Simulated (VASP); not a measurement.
Computed with PBE GGA, VASP's PBE PAW potentials (set 64) (plane waves; VASP).

The input files of a VASP run:

File KPOINTS:
```
Automatic mesh
0
Gamma
11 11 11
0 0 0
```

INCAR:
```
SYSTEM = TiCo
PREC = Accurate
ENCUT = 400
EDIFF = 1E-6
NELM = 100
ALGO = Normal
LREAL = .FALSE.
LASPH = .TRUE.
ISMEAR = 1
SIGMA = 0.1
GGA = PE
LMAXMIX = 4
LWAVE = .FALSE.
LCHARG = .FALSE.
ISIF = 2
```

**POSCAR**
```
TiCo
1
    3.0114220000     0.0000000000     0.0000000000
    0.0000000000     3.0177400000     0.0000000000
    0.0000000000     0.0000000000     3.0244450000
Ti Co
1 1
Direct
  0.0000000000   0.0000000000   0.0000000000
  0.5309000000   0.5000000000   0.5000000000
```

POTCAR, in this order: Ti_sv Co (PBE.64 set). Program: vasp_std.

Q: Predict the energy per atom (σ→0), pressure, largest force, band gap (on the k-mesh).

A: 
energy per atom (σ→0): -7792 meV/atom
band gap (on the k-mesh): none (metal, semimetal or under 0.01 eV)
pressure: -7.99 GPa
largest force: 0.00631 Ha/bohr

OSZICAR:
```
...
DAV:  10    -0.155864751112E+02    0.13204E-01   -0.75450E-02  9156   0.345E+00    0.566E-01
DAV:  11    -0.155842309791E+02    0.22441E-02   -0.57586E-03  8222   0.821E-01    0.374E-01
DAV:  12    -0.155831079061E+02    0.11231E-02   -0.38024E-03  8788   0.548E-01    0.931E-02
DAV:  13    -0.155830173204E+02    0.90586E-04   -0.28623E-04  7878   0.147E-01    0.442E-02
DAV:  14    -0.155830051594E+02    0.12161E-04   -0.66043E-05  9756   0.716E-02    0.821E-03
DAV:  15    -0.155830041422E+02    0.10172E-05   -0.11570E-05  7490   0.390E-02    0.235E-03
DAV:  16    -0.155830042520E+02   -0.10980E-06   -0.51696E-07  3564   0.970E-03
   1 F= -.15583004E+02 E0= -.15583145E+02  d E =0.421887E-03
```

The compound is TiCo in the CsCl type structure. The cell was not relaxed at this level, atoms are displaced from their ideal sites. The run is not spin-polarised, so no magnetic state was tried. The electron count is odd and the run is not spin-polarised, which forces a metal.
